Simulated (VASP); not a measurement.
VASP runs on SrPd$_{2}$ (space group Fd-3m) share one base input (PBEsol GGA, plane waves, VASP's PBE PAW potentials (set 64)) and change the settings named in each case.

**KPOINTS**
```
Automatic mesh
0
Gamma
7 7 7
0 0 0
```

INCAR:
```
SYSTEM = SrPd2
PREC = Accurate
ENCUT = 300
EDIFF = 1E-6
NELM = 100
ALGO = Normal
LREAL = .FALSE.
LASPH = .TRUE.
ISMEAR = 0
SIGMA = 0.136
GGA = PS
LMAXMIX = 4
LWAVE = .FALSE.
LCHARG = .FALSE.
ISIF = 2
```

POSCAR:
```
SrPd2
1.0
  0.0000000000   3.9356250000   3.9356250000
  3.9356250000   0.0000000000   3.9356250000
  3.9356250000   3.9356250000   0.0000000000
Sr Pd
2 4
Cartesian
  5.9034375000   5.9034375000   5.9034375000
  3.9356250000   3.9356250000   3.9356250000
  2.9517187500   0.9839062500   2.9517187500
  0.9839062500   0.9839062500   0.9839062500
  0.9839062500   2.9517187500   2.9517187500
  2.9517187500   2.9517187500   0.9839062500
```

POTCAR, in this order: Sr_sv Pd (PBE.64 set). Program: vasp_std.

| change | E(σ→0) (eV/atom) | pressure (GPa) | −TS (eV) |
|---|---|---|---|
| base run | -5.2062 | -3.18 | -0.0268 |
| GGA removed, POTCAR Sr_sv Pd (LDA.64 set) | -5.6020 | -6.44 | -0.0268 |
| GGA_COMPAT = .FALSE., LNONCOLLINEAR = .TRUE., LSORBIT = .TRUE., MAGMOM = 0.0 0.0 0.0 0.0 0.0 0.0 0.0 0.0 0.0 0.0 0.0 0.0 0.0 0.0 0.0 0.0 0.0 0.0, program vasp_ncl | -5.2582 | ___ | -0.0268 |
| KPOINTS 3×3×3 Γ-centred mesh | -5.2401 | -3.30 | -0.0584 |

Question: Fill in the missing entries.

Answer: 
- GGA_COMPAT = .FALSE., LNONCOLLINEAR = .TRUE., LSORBIT = .TRUE., MAGMOM = 0.0 0.0 0.0 0.0 0.0 0.0 0.0 0.0 0.0 0.0 0.0 0.0 0.0 0.0 0.0 0.0 0.0 0.0, program vasp_ncl, pressure (GPa): -3.20

Energies of different potentials or functionals have different zeros.  At 300 eV the pressure can carry a Pulay error.

Left out are runs that ran out of time, are held back, or changed the cell or the kind of run, fixed moments of cells without a moment, rows past the twelfth, gaps on odd meshes, pressures of charged cells and columns that move by less than the noise.

The structure comes from a computed database's SrPd2 entry (Fd-3m); how it stands against other phases isn't given here. The cell was not relaxed at this level.
